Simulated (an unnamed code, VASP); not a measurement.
**SiBi: VASP beside the unnamed code**

The input INCAR:

```
SYSTEM = SiBi
PREC = Accurate
ENCUT = 520
EDIFF = 1E-7
ISMEAR = -1
SIGMA = 0.128
LREAL = .False.
LASPH = .True.
NELM = 80
ALGO = Fast
ISIF = 2
LWAVE = .False.
LCHARG = .True.
GGA = PE
LELF = .True.
LVHAR = .True.
NBANDS = 16
```

KPOINTS

```
regular mesh
0
Gamma
  10 10 10
  0 0 0
```

The input POSCAR:

```
SiBi
1.0
    0.0000000000      2.9236910000      2.9236910000
    2.9236910000      0.0000000000      2.9236910000
    2.9236910000      2.9236910000      0.0000000000
Bi Si
1 1
Direct
    0.0000000000      0.0000000000      0.0000000000
    0.5000000000      0.5000000000      0.5000000000
```

Input for the unnamed code:

```yaml
crystal:
  lattice:
    - [0.0, 2.923691, 2.923691]
    - [2.923691, 0.0, 2.923691]
    - [2.923691, 2.923691, 0.0]
  atoms:
    - { symbol: Bi, position: [0.0, 0.0, 0.0] }
    - { symbol: Si, position: [0.5, 0.5, 0.5] }
  symmetry: { tolerance: 0.0003 }
kpoints:
  mp_grid: { grid: [10, 10, 10], shift: [0, 0, 0] }
  band_path:
    path:
      - [0.0, 0.0, 0.0]
      - [0.5, 0.0, 0.5]
      - [0.625, 0.25, 0.625]
      - [0.375, 0.375, 0.75]
      - [0.0, 0.0, 0.0]
      - [0.5, 0.5, 0.5]
      - [0.5, 0.25, 0.75]
      - [0.5, 0.0, 0.5]
    npoints: 8
magnetization:
  spin_polarized: false
scf:
  occupations: { method: fermi_dirac, width: 0.128 }
  lower_state_search: "off"
  max_iter: 200
hamiltonian:
  pseudopotentials: { kind: paw }
  xc: pbe
basis:
  ecutwfc: 420
  fft_grid_basis: typed
output:
  forces: true
  stress: true
  eigenvalues: true
  bader: true
  populations: true
  elf: true
  write_potential: true
  volumetric_format: npy
  dos:
    e_range: [-12, 8]
    de: 0.05
    projected: { site_lists: { Bi: [Bi], Si: [Si] } }
checkpoint:
  read: saved_state
```

Alike in both runs: task single point; functional PBE; k mesh 10 × 10 × 10; occupations fermi-dirac, width 0.128 eV; no spin polarisation.

```csv
,VASP,unnamed code
version,VASP 6.6.1,unnamed code
potentials or method,"VASP PAW PBE potentials, release 64 (Bi_d, Si)",PAW plane waves
plane-wave cutoff (eV),520,420
valence electrons in the cell,19,19
```

```csv
,VASP,unnamed code,unnamed code less VASP
pressure (GPa),1.1,1.1,+0.04
```

Caveats: spin-orbit coupling is left out, which moves the levels of the heavy elements.
